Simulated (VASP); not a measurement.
A convergence study with VASP on Cu₃Au (L1_2): a few settings are varied, all else stays as given below, so the limit is that of these other settings. The cell's lengths are 1 % over those of the tabulated start and one atom is moved, so it is off equilibrium.

```
CELL_PARAMETERS angstrom
      3.78750     0.00000     0.00000
      0.00000     3.78750     0.00000
      0.00000     0.00000     3.78750
ATOMIC_POSITIONS crystal
  Cu 0.00000 0.50000 0.50000
  Cu 0.50000 0.00000 0.50000
  Cu 0.50000 0.50000 0.00000
  Au 0.01600 0.00000 0.00000
```

These are PBE GGA, VASP's PBE PAW potentials (set 64) (plane waves; VASP) values and carry that method's errors. The last row used: LREAL = Auto, 600 eV cut-off, 7×7×7 Γ-centred mesh, first-order Methfessel-Paxton smearing of 0.10 eV, potentials Cu Au.

| setting | E (eV/atom) | pressure (GPa) | plane waves |
|---|---|---|---|
| ENCUT = 300, LREAL = .FALSE., PREC = Normal | ___ | ___ | 659 |
| ENCUT = 400, LREAL = .FALSE., PREC = Normal | -3.6427 | -0.94 | 1021 |
| ENCUT = 500, LREAL = .FALSE., PREC = Normal | -3.6418 | -0.48 | 1394 |
| ENCUT = 600, LREAL = .FALSE., PREC = Normal | -3.6420 | -0.34 | 1839 |
| ENCUT = 500, LREAL = .FALSE., PREC = Accurate | -3.6418 | -0.47 | 1394 |
| ENCUT = 600, LREAL = .FALSE., PREC = Accurate | -3.6420 | -0.33 | 1839 |
| ENCUT = 300, LREAL = Auto, PREC = Normal | -3.6461 | -2.34 | 659 |
| ENCUT = 400, LREAL = Auto, PREC = Normal | -3.6431 | -0.97 | 1021 |
| ENCUT = 500, LREAL = Auto, PREC = Normal | -3.6422 | -0.52 | 1394 |
| ENCUT = 600, LREAL = Auto, PREC = Normal | -3.6424 | -0.36 | 1839 |
| ENCUT = 300, LREAL = Auto, PREC = Accurate | -3.6446 | -2.39 | 659 |
| ENCUT = 400, LREAL = Auto, PREC = Accurate | -3.6431 | -0.91 | 1021 |
| ENCUT = 500, LREAL = Auto, PREC = Accurate | -3.6422 | -0.47 | 1394 |
| ENCUT = 600, LREAL = Auto, PREC = Accurate | -3.6425 | -0.36 | 1839 |

Q: Complete the blanks.

A: 
- ENCUT = 300, LREAL = .FALSE., PREC = Normal, E (eV/atom): -3.6454
- ENCUT = 300, LREAL = .FALSE., PREC = Normal, pressure (GPa): -2.35

Left out are rungs that failed or repeat a setting and relaxations that didn't move; long series are thinned to 24 rows.

The compound is Cu3Au in the L1_2 structure. The cell was not relaxed at this level, it is distorted from the ideal structure.
